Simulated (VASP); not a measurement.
# Ni5C2 in VASP: settings compared, part 2 of 2

VASP 6.6.1.

**5. Overview**

```csv
level,gap on the mesh (eV),moment (μB),largest force (eV/Å)
PBE+D3(BJ),none,3.42,0.25
PBE+D4,none,3.42,0.25
PBE+TS,none,3.42,0.44
```

Alike in all rows: task single point; potentials or basis VASP PAW PBE potentials, release 64 (Ni, C); spin collinear, ferromagnetic start; cell as given; k mesh 12 × 12 × 1; cutoff (eV) 520; smearing fermi-dirac 0.05 eV.

Every run on the cell as given and a fine mesh finds a metal.

Caveats: atom-pairwise D2, TS and ULG terms overbind metals (some runs).

Absolute energies hang on the potentials; compare differences alone.

Timing: 3 timed runs behind this (inputs of 7 atoms) took 7.5 to 8.4 min of wall time each, on one MPI rank of Intel Xeon Platinum 8488C (Sapphire Rapids). The hosts were shared, so the times are rough.
